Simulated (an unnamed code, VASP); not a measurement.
# SnGe: VASP beside the unnamed code, part 2 of 3

Wanted: the spread between two codes on one cell, functional and k mesh. The cell is taken from a series of runs on this material, whose earlier steps may have relaxed, scaled, displaced or heated it; both programs get it as it stands.

VASP 6.6.1 and the unnamed code.

So far: The starting structure; the unnamed code: zone-centre phonons, PBEsol, pair 1.

### Step 3. VASP: zone-centre phonons, PBEsol, pair 1

Level of this step: PBEsol; plane waves and PAW (Ge_d, Sn_d) (VASP).

The same cell, functional, mesh and smearing now go to VASP, with its own data sets.

Lines of VASP's logs that name or quote its potential files are left out.

Contents of INCAR:

```
SYSTEM = SnGe
PREC = Accurate
ENCUT = 500
EDIFF = 1E-08
NELM = 120
ISMEAR = 0
SIGMA = 0.01
LREAL = .FALSE.
ALGO = Normal
GGA = PS
NBANDS = 20
LORBIT = 11
LWAVE = .FALSE.
LCHARG = .FALSE.
ISIF = 2
IBRION = 8
LASPH = .TRUE.
GGA_COMPAT = .FALSE.
EFERMI = MIDGAP
NELMDL = -8
KPAR = 2
```

Contents of POSCAR:

```
SnGe
1.0
    4.2995433708      0.0000000000      0.0000000000
   -2.1497716854      3.6862786460      0.0000000000
    0.0000000000      0.0000000000     25.3000000000
Ge Sn
1 1
Direct
    0.3327852022      0.6655704044      0.4102198775
    0.6672147978      0.3344295956      0.3802939565
```

Contents of KPOINTS:

```
Automatic mesh
0
Gamma
9 9 1
0 0 0
```

Potentials, in the order of the species: Ge_d and Sn_d (PBE family, release 64).

Started as:

```sh
> mpirun -np 2 vasp_std
```

Numbers of over 12 decimals in the logs are rounded to 6 here.

What it wrote:

```text
[banner, memory and clock lines left out]
running    2 mpi-ranks, on    1 nodes
 distrk:  each k-point on    1 cores,    2 groups
 distr:  one band on    1 cores,    1 groups

 POSCAR found type information on POSCAR GeSn
 POSCAR found :  2 types and       2 ions
|                                                                             |
|               ----> ADVICE to this user running VASP <----                  |
|                                                                             |
|     You enforced a specific xc type in the INCAR file but a different       |
|     [... a line on the potential file left out ...]
|     I HOPE YOU KNOW WHAT YOU ARE DOING!                                     |
|                                                                             |

 LDA part: xc-table for (Slater+PW92), standard interpolation
 POSCAR, INCAR and KPOINTS ok, starting setup
 FFT: planning ... GRIDC
 FFT: planning ... GRID_SOFT
 FFT: planning ... GRID
 WAVECAR not read
 entering main loop
       N       E                     dE             d eps       ncg     rms          rms(c)
DAV:   1     0.164369193677E+03    0.16437E+03   -0.13113E+04  1200   0.119E+03
DAV:   2     0.842373180713E+01   -0.15595E+03   -0.15339E+03  1192   0.265E+02
DAV:   3    -0.774174578017E+01   -0.16165E+02   -0.16134E+02  1420   0.109E+02
DAV:   4    -0.824414332562E+01   -0.50240E+00   -0.50185E+00  1240   0.235E+01
DAV:   5    -0.826759250733E+01   -0.23449E-01   -0.23449E-01  1384   0.433E+00
DAV:   6    -0.826834271287E+01   -0.75021E-03   -0.75020E-03  1472   0.597E-01
DAV:   7    -0.826836879302E+01   -0.26080E-04   -0.26080E-04  1440   0.105E-01
DAV:   8    -0.826836985492E+01   -0.10619E-05   -0.10618E-05  1500   0.203E-02    0.312E+00
DAV:   9    -0.808681437503E+01    0.18156E+00   -0.28639E-01  1240   0.420E+00    0.175E+00
DAV:  10    -0.801774209499E+01    0.69072E-01   -0.15994E-01  1312   0.343E+00    0.326E-01
DAV:  11    -0.801526512744E+01    0.24770E-02   -0.25464E-02  1200   0.168E+00    0.158E-01
DAV:  12    -0.801394232605E+01    0.13228E-02   -0.28843E-03  1196   0.426E-01    0.677E-02
DAV:  13    -0.801335170495E+01    0.59062E-03   -0.56229E-04  1376   0.153E-01    0.396E-02
DAV:  14    -0.801332248105E+01    0.29224E-04   -0.51476E-04  1152   0.107E-01    0.236E-02
[...]
DAV:  21    -0.801438898471E+01   -0.34675E-04   -0.13127E-06  1160   0.463E-03    0.547E-04
DAV:  22    -0.801440161405E+01   -0.12629E-04   -0.45596E-07  1188   0.377E-03    0.291E-04
DAV:  23    -0.801440426145E+01   -0.26474E-05   -0.56340E-08  1032   0.150E-03    0.129E-04
DAV:  24    -0.801440572051E+01   -0.14591E-05   -0.31109E-08   996   0.692E-04    0.701E-05
DAV:  25    -0.801440600590E+01   -0.28539E-06   -0.41245E-09  1040   0.458E-04    0.234E-05
DAV:  26    -0.801440612493E+01   -0.11903E-06   -0.89573E-10   936   0.179E-04    0.100E-05
DAV:  27    -0.801440615489E+01   -0.29961E-07    0.35489E-10   960   0.117E-04    0.446E-06
DAV:  28    -0.801440616104E+01   -0.61482E-08    0.68515E-10   860   0.745E-05
   1 F= -.80144062E+01 E0= -.80144062E+01  d E =-.344292E-56
 Linear response reoptimize wavefunctions to high precision
DAV:   1    -0.801440616615E+01   -0.51095E-08    0.71024E-10   872   0.518E-05
DAV:   2    -0.801440616618E+01   -0.25466E-10    0.77752E-10   808   0.324E-05
 Linear response DOF=           6
 Linear response progress:
  Degree of freedom:   1/  6
       N       E                     dE             d eps       ncg     rms          rms(c)
RMM:   1    -0.188347639355E+00   -0.18835E+00    0.73849E+00  2253   0.425E+01
RMM:   2    -0.196060799527E+00   -0.77132E-02   -0.15955E-02  2990   0.100E+00    0.706E-02
RMM:   3    -0.196221657449E+00   -0.16086E-03   -0.22023E-03  3282   0.372E-01    0.409E-02
RMM:   4    -0.196255708214E+00   -0.34051E-04   -0.30746E-04  3364   0.147E-01    0.825E-03
RMM:   5    -0.196287355288E+00   -0.31647E-04   -0.47383E-05  3407   0.582E-02    0.395E-03
RMM:   6    -0.196318173774E+00   -0.30818E-04   -0.76043E-06  3373   0.218E-02    0.777E-04
RMM:   7    -0.196319418528E+00   -0.12448E-05   -0.19340E-06  3373   0.986E-03    0.546E-04
RMM:   8    -0.196321500902E+00   -0.20824E-05   -0.47259E-07  3408   0.439E-03    0.145E-04
RMM:   9    -0.196320572112E+00    0.92879E-06   -0.68879E-08  3424   0.224E-03    0.153E-04
[...]
first order change of Fermi-energy   0.14174E-03
 force on displaced ion       1 direction 1 :  -9.365  -0.061   0.001
 Linear response progress:
  Degree of freedom:   2/  6
       N       E                     dE             d eps       ncg     rms          rms(c)
RMM:   1    -0.188213088091E+00   -0.18821E+00    0.74367E+00  1366   0.426E+01
RMM:   2    -0.195892345677E+00   -0.76793E-02   -0.15599E-02  1827   0.101E+00    0.704E-02
RMM:   3    -0.196102026410E+00   -0.20968E-03   -0.20900E-03  1993   0.365E-01    0.409E-02
RMM:   4    -0.196127901729E+00   -0.25875E-04   -0.28695E-04  2059   0.146E-01    0.756E-03
RMM:   5    -0.196159173450E+00   -0.31272E-04   -0.44434E-05  2071   0.573E-02    0.382E-03
RMM:   6    -0.196189789031E+00   -0.30616E-04   -0.67952E-06  2057   0.222E-02    0.848E-04
RMM:   7    -0.196191645722E+00   -0.18567E-05   -0.13867E-06  2046   0.101E-02    0.577E-04
RMM:   8    -0.196192862689E+00   -0.12170E-05   -0.42062E-07  2074   0.489E-03    0.148E-04
[...]
RMM:  15    -0.208483866014E+00   -0.32236E-07    0.19976E-08  2065   0.131E-04    0.151E-05
RMM:  16    -0.208483844090E+00    0.21924E-07    0.11224E-09  2102   0.889E-05    0.652E-06
RMM:  17    -0.208483871504E+00   -0.27414E-07    0.23378E-09  1996   0.659E-05    0.367E-06
RMM:  18    -0.208483874204E+00   -0.27009E-08   -0.40848E-09  2145   0.415E-05    0.282E-06
 first order change of Fermi-energy  -0.36999E+00
 force on displaced ion       1 direction 3 :  -0.000   0.051  -3.398
 Linear response progress:
  Degree of freedom:   4/  6
       N       E                     dE             d eps       ncg     rms          rms(c)
RMM:   1    -0.213967184461E+00   -0.21397E+00    0.43311E-01  1920   0.885E+00
RMM:   2    -0.219288325579E+00   -0.53211E-02   -0.24014E-02  2854   0.143E+00    0.109E-01
RMM:   3    -0.219692972523E+00   -0.40465E-03   -0.51873E-03  3324   0.672E-01    0.383E-02
RMM:   4    -0.219748259478E+00   -0.55287E-04   -0.11474E-03  3530   0.349E-01    0.250E-02
RMM:   5    -0.219769750330E+00   -0.21491E-04   -0.28304E-04  3227   0.160E-01    0.865E-03
RMM:   6    -0.219788954320E+00   -0.19204E-04   -0.78541E-05  3553   0.834E-02    0.410E-03
RMM:   7    -0.219797795317E+00   -0.88410E-05   -0.23037E-05  3463   0.436E-02    0.359E-03
RMM:   8    -0.219811119992E+00   -0.13325E-04   -0.61076E-06  3397   0.227E-02    0.968E-04
RMM:   9    -0.219811506359E+00   -0.38637E-06   -0.21060E-06  3553   0.113E-02    0.128E-03
RMM:  10    -0.219812454192E+00   -0.94783E-06   -0.69347E-07  3590   0.603E-03    0.126E-03
RMM:  11    -0.219812793937E+00   -0.33975E-06   -0.17715E-07  3580   0.309E-03    0.131E-03
RMM:  12    -0.219812357378E+00    0.43656E-06   -0.19237E-08  3611   0.158E-03    0.147E-03
 first order change of Fermi-energy  -0.15398E-03
 force on displaced ion       2 direction 1 :  -9.439  -0.054   0.000
 Linear response progress:
  Degree of freedom:   5/  6
       N       E                     dE             d eps       ncg     rms          rms(c)
RMM:   1    -0.213706577206E+00   -0.21371E+00    0.44460E-01  1150   0.891E+00
RMM:   2    -0.219153871806E+00   -0.54473E-02   -0.24747E-02  1767   0.142E+00    0.108E-01
RMM:   3    -0.219533292757E+00   -0.37942E-03   -0.51414E-03  2042   0.665E-01    0.375E-02
RMM:   4    -0.219578116404E+00   -0.44824E-04   -0.10847E-03  2116   0.343E-01    0.243E-02
RMM:   5    -0.219604215182E+00   -0.26099E-04   -0.29015E-04  1975   0.160E-01    0.803E-03
RMM:   6    -0.219622101508E+00   -0.17886E-04   -0.77719E-05  2144   0.849E-02    0.433E-03
RMM:   7    -0.219632495805E+00   -0.10394E-04   -0.24048E-05  2114   0.439E-02    0.355E-03
RMM:   8    -0.219645286751E+00   -0.12791E-04   -0.64852E-06  2115   0.231E-02    0.108E-03
RMM:   9    -0.219645549863E+00   -0.26311E-06   -0.21377E-06  2147   0.117E-02    0.130E-03
RMM:  10    -0.219646519880E+00   -0.97002E-06   -0.56144E-07  2212   0.616E-03    0.124E-03
RMM:  11    -0.219647968277E+00   -0.14484E-05   -0.26566E-07  2018   0.320E-03    0.106E-03
RMM:  12    -0.219655638132E+00   -0.76699E-05   -0.17801E-07  1989   0.174E-03    0.640E-04
RMM:  13    -0.219654602342E+00    0.10358E-05   -0.80707E-08  1948   0.974E-04    0.476E-04
RMM:  14    -0.219653367451E+00    0.12349E-05   -0.81292E-08  2009   0.541E-04    0.194E-04
RMM:  15    -0.219653855569E+00   -0.48812E-06   -0.11009E-07  2078   0.286E-04    0.280E-04
RMM:  16    -0.219653660770E+00    0.19480E-06   -0.75041E-08  2045   0.165E-04    0.223E-04
RMM:  17    -0.219653132624E+00    0.52815E-06   -0.59764E-08  1949   0.118E-04    0.851E-05
RMM:  18    -0.219652905546E+00    0.22708E-06   -0.41113E-08  2131   0.748E-05    0.409E-05
RMM:  19    -0.219652830542E+00    0.75004E-07   -0.38632E-08  2071   0.463E-05    0.288E-05
RMM:  20    -0.219652532732E+00    0.29781E-06   -0.21721E-08  1949   0.406E-05    0.355E-05
RMM:  21    -0.219652609236E+00   -0.76505E-07   -0.16832E-08  2145   0.276E-05    0.192E-05
RMM:  22    -0.219652659636E+00   -0.50400E-07   -0.92065E-09  2016   0.226E-05    0.909E-06
RMM:  23    -0.219652692371E+00   -0.32735E-07   -0.62517E-09  2067   0.209E-05    0.337E-06
RMM:  24    -0.219652700581E+00   -0.82094E-08   -0.24748E-09  1942   0.195E-05    0.215E-06
 first order change of Fermi-energy   0.57301E-02
 force on displaced ion       2 direction 2 :   0.000  -9.480   0.046
 Linear response progress:
  Degree of freedom:   6/  6
       N       E                     dE             d eps       ncg     rms          rms(c)
RMM:   1    -0.229846563541E+00   -0.22985E+00    0.82237E-01  1135   0.106E+01
RMM:   2    -0.237231704846E+00   -0.73851E-02   -0.22808E-02  1903   0.105E+00    0.728E-02
RMM:   3    -0.237337823206E+00   -0.10612E-03   -0.26130E-03  2057   0.446E-01    0.282E-02
RMM:   4    -0.237275187753E+00    0.62635E-04   -0.60493E-04  1983   0.211E-01    0.178E-02
RMM:   5    -0.237276723056E+00   -0.15353E-05   -0.11907E-04  2076   0.107E-01    0.128E-02
RMM:   6    -0.237267800844E+00    0.89222E-05   -0.35164E-05  1810   0.574E-02    0.299E-03
RMM:   7    -0.237268729003E+00   -0.92816E-06   -0.11091E-05  2165   0.272E-02    0.131E-03
RMM:   8    -0.237279491598E+00   -0.10763E-04   -0.20195E-06  2040   0.135E-02    0.754E-04
RMM:   9    -0.237288751209E+00   -0.92596E-05   -0.68989E-07  1815   0.656E-03    0.520E-04
RMM:  10    -0.237291358654E+00   -0.26074E-05   -0.33637E-07  1855   0.377E-03    0.316E-04
RMM:  11    -0.237295428881E+00   -0.40702E-05   -0.15952E-07  1919   0.197E-03    0.171E-04
RMM:  12    -0.237296177847E+00   -0.74897E-06   -0.10186E-07  2023   0.976E-04    0.968E-05
RMM:  13    -0.237296882515E+00   -0.70467E-06   -0.59004E-08  1948   0.574E-04    0.744E-05
RMM:  14    -0.237297333018E+00   -0.45050E-06   -0.23605E-08  2015   0.338E-04    0.439E-05
RMM:  15    -0.237297190165E+00    0.14285E-06   -0.90388E-09  2026   0.185E-04    0.218E-05
RMM:  16    -0.237297079608E+00    0.11056E-06   -0.36046E-09  1928   0.157E-04    0.134E-05
RMM:  17    -0.237297177794E+00   -0.98186E-07    0.14670E-09  2030   0.742E-05    0.860E-06
RMM:  18    -0.237297200182E+00   -0.22388E-07   -0.65533E-10  2032   0.507E-05    0.494E-06
RMM:  19    -0.237297272926E+00   -0.72744E-07   -0.13408E-11  2003   0.486E-05    0.244E-06
RMM:  20    -0.237297240251E+00    0.32674E-07    0.28536E-11  1902   0.314E-05    0.147E-06
RMM:  21    -0.237297246238E+00   -0.59870E-08    0.40232E-10  2011   0.299E-05    0.921E-07
 first order change of Fermi-energy   0.37016E+00
 force on displaced ion       2 direction 3 :   0.000   0.046  -3.410
 Linear response finished
```

From OUTCAR (step 3):

```text
ion  position               nearest neighbor table
   1  0.333  0.666  0.410-   2 2.58   2 2.59   2 2.59
   2  0.667  0.334  0.380-   1 2.58   1 2.59   1 2.59

  LATTYP: Found a base centered orthorhombic cell.
 ALAT       =     4.2995433708
 B/A-ratio  =     1.7147302995
 C/A-ratio  =     5.8843458056

 Subroutine GETGRP returns: Found  2 space group operations
 (whereof  2 operations were pure point group operations)

The static configuration has the point symmetry C_1h.

 Found     25 irreducible k-points:

   k-points           NKPTS =     25   k-points in BZ     NKDIM =     25   number of bands    NBANDS=     20

   dimension x,y,z NGX =    32 NGY =   32 NGZ =  192
   dimension x,y,z NGXF=    64 NGYF=   64 NGZF=  384

   ENCUT  =  500.0 eV  36.75 Ry    6.06 a.u.   7.84  7.78 46.13*2*pi/ulx,y,z

   NELECT =      28.0000    total number of electrons

 k-points in reciprocal lattice and weights: Automatic mesh
   0.00000000  0.00000000  0.00000000       0.012
   0.11111111  0.00000000  0.00000000       0.049
   0.22222222 -0.00000000  0.00000000       0.049
   0.33333333  0.00000000  0.00000000       0.049
   0.44444444 -0.00000000  0.00000000       0.049
   0.00000000  0.11111111  0.00000000       0.025
   0.11111111  0.11111111  0.00000000       0.049
   0.22222222  0.11111111  0.00000000       0.049
   0.33333333  0.11111111  0.00000000       0.049
[...]
0.00000000  0.44444444  0.00000000       0.025
   0.11111111  0.44444444  0.00000000       0.025

 average (electrostatic) potential at core
       1 -81.7014       2-109.6593

  Total        0.1217607      0.3701308     -0.0241543      0.0000000     -0.0001774      0.0000000
  in kB        0.4865042      1.4788864     -0.0965102      0.0000000     -0.0007089      0.0000000
  external PRESSURE =       0.6229601 kB  Pullay stress =       0.0000000 kB

  energy-cutoff  :      500.00
  volume of cell :      400.99
      direct lattice vectors                 reciprocal lattice vectors
     4.299543371  0.000000000  0.000000000     0.232582838  0.135638146  0.000000000
    -2.149771685  3.686278646  0.000000000     0.000000000  0.271276291  0.000000000
     0.000000000  0.000000000 25.300000000     0.000000000  0.000000000  0.039525692

 POSITION                                       TOTAL-FORCE (eV/Angst)
 -----------------------------------------------------------------------------------
      0.00000      2.45348     10.37856         0.000000     -0.000279      0.000288
      2.14977      1.23280      9.62144        -0.000000      0.000279     -0.000288
 -----------------------------------------------------------------------------------
    total drift:                                0.000005     -0.000817      0.000064

 Eigenvectors and eigenvalues of the dynamical matrix
 ----------------------------------------------------

   1 f  =    7.144645 THz    44.891129 2PiTHz  238.319707 cm-1    29.547865 meV
             X         Y         Z           dx          dy          dz
      0.000000  2.453478 10.378563    -0.000000   -0.785857    0.006632
      2.149772  1.232801  9.621437     0.000000    0.618352   -0.005014

   2 f  =    7.138287 THz    44.851179 2PiTHz  238.107618 cm-1    29.521569 meV
             X         Y         Z           dx          dy          dz
      0.000000  2.453478 10.378563     0.786522   -0.000000    0.000000
      2.149772  1.232801  9.621437    -0.617563    0.000000   -0.000000

   3 f  =    4.295716 THz    26.990777 2PiTHz  143.289647 cm-1    17.765644 meV
             X         Y         Z           dx          dy          dz
      0.000000  2.453478 10.378563     0.000000   -0.006155   -0.787149
      2.149772  1.232801  9.621437     0.000000    0.005621    0.616707

   4 f/i=    0.003518 THz     0.022105 2PiTHz    0.117351 cm-1     0.014550 meV
             X         Y         Z           dx          dy          dz
      0.000000  2.453478 10.378563    -0.000000    0.042922   -0.615198
      2.149772  1.232801  9.621437    -0.000000    0.054781   -0.785295

   5 f/i=    0.013694 THz     0.086039 2PiTHz    0.456767 cm-1     0.056632 meV
             X         Y         Z           dx          dy          dz
      0.000000  2.453478 10.378563     0.617563   -0.000000   -0.000000
      2.149772  1.232801  9.621437     0.786522   -0.000000   -0.000000

   6 f/i=    0.021297 THz     0.133811 2PiTHz    0.710382 cm-1     0.088076 meV
             X         Y         Z           dx          dy          dz
      0.000000  2.453478 10.378563     0.000000    0.616886    0.043400
      2.149772  1.232801  9.621437     0.000000    0.783970    0.054406

 ELASTIC MODULI CONTR FROM IONIC RELAXATION (kBar)
 Direction    XX          YY          ZZ          XY          YZ          ZX
 --------------------------------------------------------------------------------
 XX         -33.7464      9.8953    -10.0131      0.0000    -16.7076      0.0000
 YY           9.8953    -36.8481    -10.3434     -0.0000     17.5986     -0.0000
 ZZ         -10.0131    -10.3434     -8.1658      0.0000      0.0105      0.0000
 XY           0.0000     -0.0000      0.0000    -16.7797      0.0000    -19.4238
 YZ         -16.7076     17.5986      0.0105      0.0000    -13.0228      0.0000
 ZX           0.0000     -0.0000      0.0000    -19.4238      0.0000    -22.4845
 --------------------------------------------------------------------------------
```

### Step 4. Comparison

Known differences besides the potentials themselves: the unnamed code cuts the interaction across the vacuum, VASP repeats the sheet without a dipole correction; the cutoff is 420 eV in the unnamed code and 500 eV in VASP; the unnamed code makes its cores anew for this functional, VASP keeps those of its PBE data sets. Total energies have different zeros and are not compared.

Compared:

| quantity | unnamed code | VASP | difference |
| --- | --- | --- | --- |
| optical mode 1 (cm⁻¹) | 143.7 | 143.3 | +0.30 % |
| optical mode 2 (cm⁻¹) | 238.3 | 238.1 | +0.09 % |
| optical mode 3 (cm⁻¹) | 239.2 | 238.3 | +0.37 % |

Modes are paired by rising frequency, not by their patterns, so a pair may set unlike modes beside each other; they are those without the splitting of longitudinal modes. Where the cell holds vacuum, a pressure given here is an average over it and none of the material.

(Part 2 of 3 ends here.)

[Lines on the potential files, build, host, timing and source positions are cut from VASP's logs without a mark.]

[Logs are printed without paths, hosts, clocks, repeated set-up lines and the standing remarks that a program may print on its own settings, such as how far it seeks lower states.]

[Hosts, paths, dates, database ids (printed as entryN), source tags and the programs' standing remarks are cut or masked in the printed files.]

[VASP runs that did not converge can be left out without a line of their own.]
